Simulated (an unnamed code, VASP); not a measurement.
# Hf2NO2 in two plane-wave programs, part 3 of 3

Wanted: the spread between two codes on one cell, functional and k mesh. The cell is taken from a series of runs on this material, whose earlier steps may have relaxed, scaled, displaced or heated it; both programs get it as it stands.

VASP 6.6.1 and the unnamed code.

So far: The structure; the unnamed code: zone-centre phonons, PBEsol; VASP: zone-centre phonons, PBEsol.

### 3. VASP: zone-centre phonons, PBEsol (continued)

Level of this step: PBEsol; plane waves and PAW (N, Hf_pv, O) (VASP).

Numbers of over 12 decimals in the logs are rounded to 6 here.

From OUTCAR (step 3):

```text
ion  position               nearest neighbor table
   1  0.000  0.000  0.307-   3 2.27   3 2.27   3 2.27   2 2.27   2 2.27   2 2.27
   2  0.333  0.667  0.347-   4 2.09   4 2.09   4 2.09   1 2.27   1 2.27   1 2.27   3 3.23   3 3.23
                             3 3.23
   3  0.667  0.333  0.266-   5 2.09   5 2.09   5 2.09   1 2.27   1 2.27   1 2.27   2 3.23   2 3.23
                             2 3.23
   4  0.667  0.333  0.378-   2 2.09   2 2.09   2 2.09
   5  0.333  0.667  0.236-   3 2.09   3 2.09   3 2.09

  LATTYP: Found a hexagonal cell.
 ALAT       =     3.1943553920
 C/A-ratio  =    10.2055018930

 Subroutine GETGRP returns: Found 12 space group operations
 (whereof  6 operations were pure point group operations)

The static configuration has the point symmetry C_3v.
 The point group associated with its full space group is D_3d.

 Found     19 irreducible k-points:

   k-points           NKPTS =     19   k-points in BZ     NKDIM =     19   number of bands    NBANDS=     24

   dimension x,y,z NGX =    28 NGY =   28 NGZ =  270
   dimension x,y,z NGXF=    56 NGYF=   56 NGZF=  540

   ENCUT  =  600.0 eV  44.10 Ry    6.64 a.u.   6.38  6.38 65.11*2*pi/ulx,y,z

   NELECT =      37.0000    total number of electrons

 k-points in reciprocal lattice and weights: Automatic mesh
   0.00000000  0.00000000  0.00000000       0.007
   0.08333333  0.00000000  0.00000000       0.042
   0.16666667  0.00000000  0.00000000       0.042
   0.25000000  0.00000000  0.00000000       0.042
   0.33333333  0.00000000  0.00000000       0.042
   0.41666667  0.00000000  0.00000000       0.042
   0.50000000  0.00000000  0.00000000       0.021
   0.08333333  0.08333333  0.00000000       0.042
   0.16666667  0.08333333  0.00000000       0.083
[...]
0.33333333  0.25000000  0.00000000       0.083
   0.33333333  0.33333333  0.00000000       0.014

 average (electrostatic) potential at core
       1 -72.2995       2 -45.4662       3 -45.4662       4 -78.8748       5 -78.8748

  Total       -0.9858879     -0.9858879     -0.8214035     -0.0000000     -0.0000000      0.0000000
  in kB       -5.4830652     -5.4830652     -4.5682771     -0.0000000     -0.0000000      0.0000000
  external PRESSURE =      -5.1781358 kB  Pullay stress =       0.0000000 kB

  energy-cutoff  :      600.00
  volume of cell :      288.08
      direct lattice vectors                 reciprocal lattice vectors
     3.194355392  0.000000000  0.000000000     0.313052205  0.180740775  0.000000000
    -1.597177696  2.766392918  0.000000000     0.000000000  0.361481550  0.000000000
     0.000000000  0.000000000 32.600000000     0.000000000  0.000000000  0.030674847

 POSITION                                       TOTAL-FORCE (eV/Angst)
 -----------------------------------------------------------------------------------
      0.00000      0.00000     10.00000        -0.000000      0.000000     -0.000000
     -0.00000      1.84426     11.32489         0.000000     -0.000000      0.056316
      1.59718      0.92213      8.67511        -0.000000      0.000000     -0.056316
      1.59718      0.92213     12.30730         0.000000      0.000000     -0.185149
     -0.00000      1.84426      7.69270        -0.000000      0.000000      0.185149
 -----------------------------------------------------------------------------------
    total drift:                                0.000000     -0.000000     -0.000001

 Eigenvectors and eigenvalues of the dynamical matrix
 ----------------------------------------------------

   1 f  =   17.889685 THz   112.404205 2PiTHz  596.735654 cm-1    73.985758 meV
             X         Y         Z           dx          dy          dz
      0.000000  0.000000 10.000000    -0.000000    0.000000    0.947244
     -0.000000  1.844262 11.324890    -0.000000    0.000000   -0.175500
      1.597178  0.922131  8.675110    -0.000000    0.000000   -0.175500
      1.597178  0.922131 12.307303     0.000000   -0.000000    0.143402
     -0.000000  1.844262  7.692697     0.000000   -0.000000    0.143402

   2 f  =   16.080660 THz   101.037768 2PiTHz  536.393088 cm-1    66.504237 meV
             X         Y         Z           dx          dy          dz
      0.000000  0.000000 10.000000    -0.000000    0.000000    0.260808
     -0.000000  1.844262 11.324890    -0.000000   -0.000000    0.161991
      1.597178  0.922131  8.675110    -0.000000   -0.000000    0.161991
      1.597178  0.922131 12.307303     0.000000    0.000000   -0.663135
     -0.000000  1.844262  7.692697     0.000000    0.000000   -0.663135

   3 f  =   15.856260 THz    99.627820 2PiTHz  528.907902 cm-1    65.576193 meV
             X         Y         Z           dx          dy          dz
      0.000000  0.000000 10.000000    -0.000000    0.000000   -0.000000
     -0.000000  1.844262 11.324890     0.000000   -0.000000    0.209292
      1.597178  0.922131  8.675110    -0.000000   -0.000000   -0.209292
      1.597178  0.922131 12.307303     0.000000   -0.000000   -0.675423
     -0.000000  1.844262  7.692697     0.000000   -0.000000    0.675423

   4 f  =   15.112010 THz    94.951556 2PiTHz  504.082379 cm-1    62.498221 meV
             X         Y         Z           dx          dy          dz
      0.000000  0.000000 10.000000     0.000005    0.896008   -0.000000
     -0.000000  1.844262 11.324890    -0.000000   -0.031930   -0.000000
      1.597178  0.922131  8.675110    -0.000000   -0.031930   -0.000000
      1.597178  0.922131 12.307303    -0.000002   -0.312354    0.000000
     -0.000000  1.844262  7.692697    -0.000002   -0.312354   -0.000000

   5 f  =   15.112010 THz    94.951556 2PiTHz  504.082379 cm-1    62.498221 meV
             X         Y         Z           dx          dy          dz
      0.000000  0.000000 10.000000    -0.896008    0.000005   -0.000000
     -0.000000  1.844262 11.324890     0.031930   -0.000000   -0.000000
      1.597178  0.922131  8.675110     0.031930   -0.000000    0.000000
      1.597178  0.922131 12.307303     0.312354   -0.000002    0.000000
     -0.000000  1.844262  7.692697     0.312354   -0.000002   -0.000000

   6 f  =   11.379568 THz    71.499934 2PiTHz  379.581530 cm-1    47.062091 meV
             X         Y         Z           dx          dy          dz
      0.000000  0.000000 10.000000    -0.000003    0.403030    0.000000
     -0.000000  1.844262 11.324890     0.000002   -0.236772    0.000000
      1.597178  0.922131  8.675110     0.000002   -0.236772    0.000000
      1.597178  0.922131 12.307303    -0.000005    0.602264    0.000000
     -0.000000  1.844262  7.692697    -0.000005    0.602264    0.000000

   7 f  =   11.379568 THz    71.499934 2PiTHz  379.581530 cm-1    47.062091 meV
             X         Y         Z           dx          dy          dz
      0.000000  0.000000 10.000000     0.403030    0.000003   -0.000000
     -0.000000  1.844262 11.324890    -0.236772   -0.000002   -0.000000
      1.597178  0.922131  8.675110    -0.236772   -0.000002    0.000000
      1.597178  0.922131 12.307303     0.602264    0.000005    0.000000
     -0.000000  1.844262  7.692697     0.602264    0.000005    0.000000

   8 f  =    9.083961 THz    57.076213 2PiTHz  303.008338 cm-1    37.568229 meV
             X         Y         Z           dx          dy          dz
      0.000000  0.000000 10.000000    -0.000000   -0.000000   -0.000000
     -0.000000  1.844262 11.324890    -0.000001   -0.051344    0.000000
      1.597178  0.922131  8.675110     0.000001    0.051344   -0.000000
      1.597178  0.922131 12.307303     0.000017    0.705240   -0.000000
     -0.000000  1.844262  7.692697    -0.000017   -0.705240   -0.000000

   9 f  =    9.083961 THz    57.076213 2PiTHz  303.008338 cm-1    37.568229 meV
             X         Y         Z           dx          dy          dz
      0.000000  0.000000 10.000000    -0.000000   -0.000000   -0.000000
     -0.000000  1.844262 11.324890     0.051344   -0.000001   -0.000000
      1.597178  0.922131  8.675110    -0.051344    0.000001    0.000000
      1.597178  0.922131 12.307303    -0.705240    0.000017    0.000000
     -0.000000  1.844262  7.692697     0.705240   -0.000017    0.000000

  10 f  =    5.259577 THz    33.046899 2PiTHz  175.440615 cm-1    21.751854 meV
             X         Y         Z           dx          dy          dz
      0.000000  0.000000 10.000000     0.000000    0.000000   -0.000000
     -0.000000  1.844262 11.324890    -0.000000    0.000000   -0.675423
      1.597178  0.922131  8.675110    -0.000000    0.000000    0.675423
      1.597178  0.922131 12.307303     0.000000    0.000000   -0.209292
     -0.000000  1.844262  7.692697     0.000000   -0.000000    0.209292

  11 f  =    2.022337 THz    12.706718 2PiTHz   67.457900 cm-1     8.363710 meV
             X         Y         Z           dx          dy          dz
      0.000000  0.000000 10.000000    -0.000000   -0.000000    0.000000
     -0.000000  1.844262 11.324890    -0.000048   -0.705240    0.000000
      1.597178  0.922131  8.675110     0.000048    0.705240   -0.000000
      1.597178  0.922131 12.307303    -0.000003   -0.051344    0.000000
     -0.000000  1.844262  7.692697     0.000003    0.051344   -0.000000

  12 f  =    2.022337 THz    12.706718 2PiTHz   67.457900 cm-1     8.363710 meV
             X         Y         Z           dx          dy          dz
      0.000000  0.000000 10.000000    -0.000000   -0.000000   -0.000000
     -0.000000  1.844262 11.324890     0.705240   -0.000048   -0.000000
      1.597178  0.922131  8.675110    -0.705240    0.000048   -0.000000
      1.597178  0.922131 12.307303     0.051344   -0.000003   -0.000000
     -0.000000  1.844262  7.692697    -0.051344    0.000003   -0.000000

  13 f/i=    0.000545 THz     0.003427 2PiTHz    0.018193 cm-1     0.002256 meV
             X         Y         Z           dx          dy          dz
      0.000000  0.000000 10.000000    -0.151867   -0.108037   -0.000000
     -0.000000  1.844262 11.324890    -0.542298   -0.385787   -0.000000
      1.597178  0.922131  8.675110    -0.542298   -0.385787   -0.000000
      1.597178  0.922131 12.307303    -0.162383   -0.115518   -0.000000
     -0.000000  1.844262  7.692697    -0.162383   -0.115518   -0.000000

  14 f/i=    0.000545 THz     0.003427 2PiTHz    0.018193 cm-1     0.002256 meV
             X         Y         Z           dx          dy          dz
      0.000000  0.000000 10.000000     0.108037   -0.151867   -0.000000
     -0.000000  1.844262 11.324890     0.385787   -0.542298   -0.000000
      1.597178  0.922131  8.675110     0.385787   -0.542298   -0.000000
      1.597178  0.922131 12.307303     0.115518   -0.162383   -0.000000
     -0.000000  1.844262  7.692697     0.115518   -0.162383   -0.000000

  15 f/i=    0.002083 THz     0.013086 2PiTHz    0.069473 cm-1     0.008614 meV
             X         Y         Z           dx          dy          dz
      0.000000  0.000000 10.000000     0.000000    0.000000   -0.186301
     -0.000000  1.844262 11.324890     0.000000    0.000000   -0.665551
      1.597178  0.922131  8.675110     0.000000    0.000000   -0.665551
      1.597178  0.922131 12.307303     0.000000    0.000000   -0.199217
     -0.000000  1.844262  7.692697     0.000000    0.000000   -0.199217

 ELASTIC MODULI CONTR FROM IONIC RELAXATION (kBar)
 Direction    XX          YY          ZZ          XY          YZ          ZX
 --------------------------------------------------------------------------------
 XX        -202.6257   -127.4380   -270.9796      0.0000     80.1354     -0.0000
 YY        -127.4380   -202.6257   -270.9796      0.0000    -80.1354     -0.0000
 ZZ        -270.9796   -270.9796   -640.9329      0.0000     -0.0000     -0.0000
 XY           0.0000      0.0000      0.0000    -37.5938      0.0000     86.5128
 YZ          80.1354    -80.1354     -0.0000      0.0000   -267.8764     -0.0000
 ZX          -0.0000     -0.0000     -0.0000     86.5128     -0.0000   -338.2944
 --------------------------------------------------------------------------------
```

Harder data sets than Hf_pv exist (the GW ones), and pressures, volumes and forces can shift noticeably with them.

### 4. Comparison

Known differences besides the potentials themselves: the unnamed code cuts the interaction across the vacuum, VASP repeats the sheet without a dipole correction; the data sets hold 69 valence electrons in the unnamed code (on its default PAW (the set named soft_2) files) and 37 in VASP; the cutoff is 420 eV in the unnamed code and 600 eV in VASP; the unnamed code makes its cores anew for this functional, VASP keeps those of its PBE data sets. Total energies have different zeros and are not compared.

Compared:

```tsv
quantity	unnamed code	VASP	difference
optical mode 1 to 2 (cm⁻¹)	66.7	67.5	-1.06 %
optical mode 3 (cm⁻¹)	175.4	175.4	-0.02 %
optical mode 4 to 5 (cm⁻¹)	302.2	303.0	-0.26 %
optical mode 6 to 7 (cm⁻¹)	378.8	379.6	-0.20 %
optical mode 8 to 9 (cm⁻¹)	505.1	504.1	+0.21 %
optical mode 10 (cm⁻¹)	528.3	528.9	-0.11 %
optical mode 11 (cm⁻¹)	536.2	536.4	-0.04 %
optical mode 12 (cm⁻¹)	598.4	596.7	+0.28 %
```

Modes are paired by rising frequency, not by their patterns, so a pair may set unlike modes beside each other; they are those without the splitting of longitudinal modes. Where the cell holds vacuum, a pressure given here is an average over it and none of the material.

### 5. Results

```yaml
r_m_s_difference_of_the_optical_zone_centre_modes_each_program_s_sorted_by_frequency_zone_centre_phonons_pbesol: 0.86 cm⁻¹
difference_in_optical_mode_1_to_2_zone_centre_phonons_pbesol: -1.1 %
```

**Reading.** The r.m.s. difference of the optical zone-centre modes, each program's sorted by frequency is 0.86 cm⁻¹ (zone-centre phonons, PBEsol). The data sets hold unlike numbers of valence electrons (69 in the unnamed code and 37 in VASP), so part of the differences may come from the potentials. Among the rows given in per cent, the largest difference of the zone-centre phonons, PBEsol pair is in optical mode 1 to 2, -1.1 %. How closely two codes agree says nothing of how well the functional describes the real material.

Run times and hardware (DFPT phonons, PBEsol, Hf2NO2, 5 atoms, k-mesh 12×12×1), on shared hosts:

| program | cutoff | hardware | wall time |
| --- | --- | --- | --- |
| VASP | 600 eV | 2 MPI ranks of Intel Xeon Platinum 8488C (Sapphire Rapids) | not given |
| unnamed code | 420 eV | 8 threads of Arm Neoverse V2 | 2 min |

[Lines on the potential files, build, host, timing and source positions are cut from VASP's logs without a mark.]

[Logs are printed without paths, hosts, clocks, repeated set-up lines and the standing remarks that a program may print on its own settings, such as how far it seeks lower states.]

[Hosts, paths, dates, database ids (printed as entryN), source tags and the programs' standing remarks are cut or masked in the printed files.]

[VASP runs that did not converge can be left out without a line of their own.]
